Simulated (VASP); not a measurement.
SrTe (rock salt): the band gap from VASP (plane waves, PAW) at several levels of theory. Gaps are without spin-orbit coupling. Each level names its cell: its own relaxed one, PBE's, or the starting one. A gap is the smallest over the k-mesh and a band path; hybrids may have named points in place of the path, and GW has the mesh alone. mBJ is a potential without an energy functional, so only the levels count. The mesh is coarse and the basis finite, so the quasiparticle values are not converged.

```
level                        band gap (eV)
---------------------------  -------------
LDA (own cell)                        1.42
PBE (own cell)                        1.77
PBEsol (own cell)                     1.55
RPBE (own cell)                       1.97
AM05 (own cell)                       1.65
PBE-D3(BJ) (own cell)                 1.65
PBE-D4 (own cell)                     1.66
optB88-vdW (own cell)                 1.76
rev-vdW-DF2 (starting cell)           1.67
revTPSS (own cell)                    1.79
SCAN (own cell)                       2.13
r2SCAN (own cell)                     2.15
r2SCAN+rVV10 (own cell)               2.07
mBJ (TB09) (PBE cell)                 2.45
HSE06 (PBE cell)                      2.53
HSEsol (PBE cell)                     2.45
PBE0 (PBE cell)                       3.16
Hartree-Fock (PBE cell)               8.18
G0W0@PBE (starting cell)              2.81
evGW0@PBE (starting cell)             3.03
```

The cell of the LDA (own cell) run:

```cif
data_SrTe
_chemical_formula_sum 'Sr1 Te1'
_space_group_name_H-M_alt 'P 1'
_space_group_IT_number 1
_cell_length_a 4.62178
_cell_length_b 4.62178
_cell_length_c 4.62178
_cell_angle_alpha 60.000
_cell_angle_beta 60.000
_cell_angle_gamma 60.000
loop_
_space_group_symop_operation_xyz
  'x, y, z'
loop_
_atom_site_label
_atom_site_type_symbol
_atom_site_fract_x
_atom_site_fract_y
_atom_site_fract_z
_atom_site_occupancy
Sr1 Sr 0.00000 0.00000 0.00000 1
Te1 Te 0.50000 0.50000 0.50000 1
```

Only levels that ran to the end are used. Left out are those held back, those with too coarse a band path, GW runs whose mesh misses a band edge, hybrids' fits of cells that aren't cubic and levels without matching references; a question may draw on a part of the rest.

The compound is SrTe in the rock salt structure.
